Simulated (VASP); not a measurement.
Calculation: PBE GGA, VASP's PBE PAW potentials (set 64) (plane waves; VASP).

VASP input:

### POSCAR
```
BaSnO3
1
    4.0398830000     0.0000000000     0.0000000000
    0.0000000000     4.0398830000     0.0000000000
    0.0000000000     0.0000000000     4.0398830000
Ba Sn O
1 1 3
Direct
  0.5000000000   0.5000000000   0.5000000000
  0.0000000000   0.0000000000   0.0000000000
  0.0000000000   0.5000000000   0.0000000000
  0.5000000000   0.0000000000   0.0000000000
  0.0000000000   0.0000000000   0.5000000000
```

### KPOINTS
```
Automatic mesh
0
Gamma
  8 8 8
```

INCAR:
```
SYSTEM  =  BaSnO3
PREC  =  Accurate; ENCUT  =  400; LREAL  =  .False.
LASPH  =  .True.
EDIFF  =  1E-6; NELM  =  100; ALGO  =  Normal
LMAXMIX  =  4
ISMEAR  =  -1; SIGMA  =  0.02
GGA  =  PE
ISIF  =  2
LWAVE  =  .False.; LCHARG  =  .False.
```

POTCAR, in this order: Ba_sv Sn_d O (PBE.64 set). Program: vasp_std.

At this cut-off the stress carries a Pulay error, which pulls relaxed volumes low. Unless said otherwise, spin-orbit coupling is left out, though it shifts the bands of the heavy elements here.

**Question.** What does the run give for the energy per atom (σ→0), pressure, band gap (on the k-mesh)?

**Answer.** 
The energy per atom (σ→0) comes out as -6.218 eV/atom and the band gap (on the k-mesh) is 1.69 eV. The pressure is 14.45 GPa.

### OSZICAR
```
...
DAV:   8    -0.310955902069E+02    0.32015E-01   -0.23366E-01  2560   0.365E+00    0.670E-01
DAV:   9    -0.310873762351E+02    0.82140E-02   -0.63917E-02  2674   0.283E+00    0.146E-01
DAV:  10    -0.310880025528E+02   -0.62632E-03   -0.56039E-03  2622   0.821E-01    0.651E-02
DAV:  11    -0.310879680963E+02    0.34456E-04   -0.90186E-04  2794   0.328E-01    0.205E-02
DAV:  12    -0.310879668015E+02    0.12949E-05   -0.48677E-05  2150   0.544E-02    0.125E-02
DAV:  13    -0.310879640574E+02    0.27440E-05   -0.14426E-05  2412   0.261E-02    0.220E-03
DAV:  14    -0.310879641240E+02   -0.66596E-07   -0.56895E-07  1105   0.832E-03
   1 F= -.31087964E+02 E0= -.31087964E+02  d E =-.124407E-11
```

The structure is the cubic perovskite of a computed database's BaSnO3 entry, with the cell scaled; how it stands against other phases isn't given here. The cell was not relaxed at this level: as the large positive pressure shows, it is compressed, so the gap isn't that of PBE's equilibrium volume.
